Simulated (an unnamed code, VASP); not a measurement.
# Ta2CS2 (Ta2CS2 MXene bilayer, AB) in two plane-wave programs, part 2 of 2

Aim: how closely do two programs agree when they are given the same cell, functional and k mesh? Of the first pair: The structure shown is the start of the unnamed-code relaxation below; VASP solves that cell, so the two are compared at the walk's first step.

VASP 6.6.1 and the unnamed code.

So far: Set-up; the unnamed code: relaxation, PBE with D3(BJ); VASP: single point, PBE with D3(BJ), start cell, pair 1.

## Step 4: Side by side

Known differences besides the potentials themselves: the unnamed code cuts the interaction across the vacuum, VASP repeats the sheet with a dipole correction (LDIPOL); the data sets hold 84 valence electrons in the unnamed code (on its PAW soft_1 files) and 76 in VASP; the cutoff is 420 eV in the unnamed code and 520 eV in VASP. Total energies have different zeros and are not compared.

Forces (eV/Å; atoms numbered as in POSCAR):

```
atom       unnamed x, y, z          VASP x, y, z
  S1   0.000, 0.000, 1.964   0.000, 0.000, 1.958
  S2  0.000, 0.000, -2.234  0.000, 0.000, -2.232
  S3   0.000, 0.000, 2.234   0.000, 0.000, 2.232
  S4  0.000, 0.000, -1.964  0.000, 0.000, -1.958
 Ta5   0.000, 0.000, 0.005  0.000, 0.000, -0.013
 Ta6   0.000, 0.000, 0.030   0.000, 0.000, 0.045
 Ta7  0.000, 0.000, -0.030  0.000, 0.000, -0.045
 Ta8  0.000, 0.000, -0.005   0.000, 0.000, 0.013
  C9  0.000, 0.000, -0.028  0.000, 0.000, -0.027
 C10   0.000, 0.000, 0.028   0.000, 0.000, 0.027
```

The forces differ by 6.4 meV/Å r.m.s., which is 0.8 % of the r.m.s. force of 0.767 eV/Å (both taken over all components). Where the cell holds vacuum, a pressure given here is an average over it and none of the material.

## Step 5: unnamed code: relaxation, PBE with D3(BJ)

This run makes the geometry at which the two programs are then compared.

The structure compared here is the end of the unnamed-code relaxation.

This is the run of step 2 again, met here at its other cell.

## Step 6: VASP: single point, PBE with D3(BJ), relaxed cell, pair 2

The same cell, functional, mesh and smearing now go to VASP, with its own data sets.

INCAR reads:

```
SYSTEM = Ta2CS2
PREC = Accurate
ENCUT = 520
EDIFF = 1E-06
NELM = 120
ISMEAR = -1
SIGMA = 0.05
LREAL = .FALSE.
ALGO = Normal
GGA = PE
IVDW = 12
NBANDS = 48
LASPH = .TRUE.
LORBIT = 11
LWAVE = .FALSE.
LCHARG = .FALSE.
ISIF = 2
LDIPOL = .TRUE.
IDIPOL = 3
DIPOL = 0.5 0.5 0.306
LVHAR = .TRUE.
GGA_COMPAT = .FALSE.
NELMDL = -8
KPAR = 2
```

POSCAR reads:

```
Ta2CS2
1.0
    3.2572442566      0.0000000000      0.0000000000
   -1.6286221283      2.8208562726      0.0000000000
    0.0000000000      0.0000000000     54.2655922992
S Ta C
4 4 2
Direct
    0.3333333333      0.6666666667      0.1720942178
    0.6666666667      0.3333333333      0.2756332086
    0.6666666667      0.3333333333      0.3367768793
    0.0000000000      0.0000000000      0.4403158701
    0.6666666667      0.3333333333      0.2020801054
    0.3333333333      0.6666666667      0.2457486802
    0.0000000000      0.0000000000      0.3666614077
    0.6666666667      0.3333333333      0.4103299825
    0.0000000000      0.0000000000      0.2238801853
    0.3333333333      0.6666666667      0.3885299026
```

KPOINTS reads:

```
Automatic mesh
0
Gamma
12 12 1
0 0 0
```

The projector-augmented-wave data sets are S, Ta_pv and C (PBE family, release 64).

Command:

```sh
> mpirun -np 2 vasp_std
```

Numbers of over 12 decimals in the logs are rounded to 6 here.

The program printed:

```text
[banner, memory and clock lines left out]
running    2 mpi-ranks, on    1 nodes
[...]
LDA part: xc-table for (Slater+PW92), standard interpolation
 [... a notice as in an earlier step ...]

 POSCAR, INCAR and KPOINTS ok, starting setup
[...]
entering main loop
       N       E                     dE             d eps       ncg     rms          rms(c)
DAV:   1     0.612220203535E+03    0.61222E+03   -0.36924E+04  2296   0.128E+03
DAV:   2    -0.411991511037E+02   -0.65342E+03   -0.63955E+03  2400   0.303E+02
DAV:   3    -0.991007846188E+02   -0.57902E+02   -0.57070E+02  2152   0.848E+01
DAV:   4    -0.101530298208E+03   -0.24295E+01   -0.24054E+01  2424   0.182E+01
[...]
DAV:  28    -0.914601176691E+02   -0.16472E-05   -0.44868E-08  1168   0.540E-04    0.567E-04
DAV:  29    -0.914601188075E+02   -0.11384E-05   -0.17486E-08  1128   0.420E-04    0.114E-04
DAV:  30    -0.914601192784E+02   -0.47087E-06   -0.71538E-09  1128   0.225E-04
   1 F= -.95225459E+02 E0= -.95212375E+02  d E =-.261683E-01
```

Hardware: 2 MPI ranks of AMD EPYC 9R45 (Zen 5), shared host.

OUTCAR, selected parts (step 6):

```text
 Edisp (eV)   -3.76534

  Total       0.14886     0.14886     0.17218     0.00000     0.00000    -0.00000
  in kB       0.47835     0.47835     0.55326     0.00000     0.00000    -0.00000
  external pressure =        0.50 kB  Pullay stress =        0.00 kB

 POSITION                                       TOTAL-FORCE (eV/Angst)
 -----------------------------------------------------------------------------------
     -0.00000      1.88057      9.33879        -0.000000     -0.000000     -0.013162
      1.62862      0.94029     14.95740         0.000000     -0.000000      0.010885
      1.62862      0.94029     18.27540        -0.000000     -0.000000     -0.010885
      0.00000      0.00000     23.89400         0.000000      0.000000      0.013162
      1.62862      0.94029     10.96600         0.000000     -0.000000     -0.014911
     -0.00000      1.88057     13.33570        -0.000000     -0.000000      0.017451
      0.00000      0.00000     19.89710         0.000000     -0.000000     -0.017451
      1.62862      0.94029     22.26680        -0.000000      0.000000      0.014911
      0.00000      0.00000     12.14899         0.000000     -0.000000     -0.002782
     -0.00000      1.88057     21.08381        -0.000000      0.000000      0.002782
 -----------------------------------------------------------------------------------
    total drift:                               -0.000000      0.000000     -0.000057

  FREE ENERGIE OF THE ION-ELECTRON SYSTEM (eV)
  ---------------------------------------------------
  free  energy   TOTEN  =       -95.2254592291 eV

  energy  without entropy=      -95.1992909118  energy(sigma->0) =      -95.21237507

[... 1 part as in an earlier step ...]

[... 2 further parts left out ...]
[key lines of the parts left out:]
E-fermi :  -1.6645
```

## Step 7: Side by side

What differs besides the data sets and the points named for the pairs above, as far as they apply: the data sets hold 84 valence electrons in the unnamed code (on its PAW soft_1 files) and 76 in VASP. Total energies have different zeros and are not compared.

The largest component of a force difference here is 19 meV/Å. Where the cell holds vacuum, a pressure given here is an average over it and none of the material.

## Step 8: What came out

- r.m.s. force difference (single point, PBE with D3(BJ), start cell, pair 1): 0.84 % of the r.m.s. force
- r.m.s. force difference (single point, PBE with D3(BJ), relaxed cell, pair 2): 7.6 meV/Å

What this shows: The r.m.s. force difference is 7.6 meV/Å (single point, PBE with D3(BJ), relaxed cell, pair 2), within the 12 meV/Å picked in this series as the mark of a large difference. The data sets hold unlike numbers of valence electrons (84 in the unnamed code and 76 in VASP), so part of the differences may come from the potentials. How closely two codes agree says nothing of how well the functional describes the real material.

[Lines on the potential files, build, host, timing and source positions are cut from VASP's logs without a mark.]

[Logs are printed without paths, hosts, clocks, repeated set-up lines and the standing remarks that a program may print on its own settings, such as how far it seeks lower states.]

[Hosts, paths, dates, database ids (printed as entryN), source tags and the programs' standing remarks are cut or masked in the printed files.]

[VASP runs that did not converge can be left out without a line of their own.]
